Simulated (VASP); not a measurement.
Energy against volume of TlBr (CsCl type). Calculation: optB88-vdW, VASP's PBE PAW potentials (set 64) (plane waves; VASP 6.6.1). Numerical set-up: 520 eV cut-off, 7×7×7 Γ-centred mesh, Gaussian smearing of 0.050 eV, potentials Tl_d Br.

```
V (Å³/atom)  E (eV/atom)
-----------  -----------
29.855          -0.41438
30.808          -0.42266
31.761          -0.42552
32.713          -0.42385
```

Q: Fit these four points and predict the energy of the run at 33.666 Å³/atom.

A: A cubic in V^(−2/3), the third-order Birch-Murnaghan form, passes through the four points with V0 = 31.86 Å³/atom and B0 = 25 GPa, and gives -0.4184 eV/atom there. The run gave -0.4184 eV/atom, +0.0 meV/atom from the fit; all five points give B0 = 25 GPa.

The compound is TlBr in the CsCl type structure. It was relaxed first.
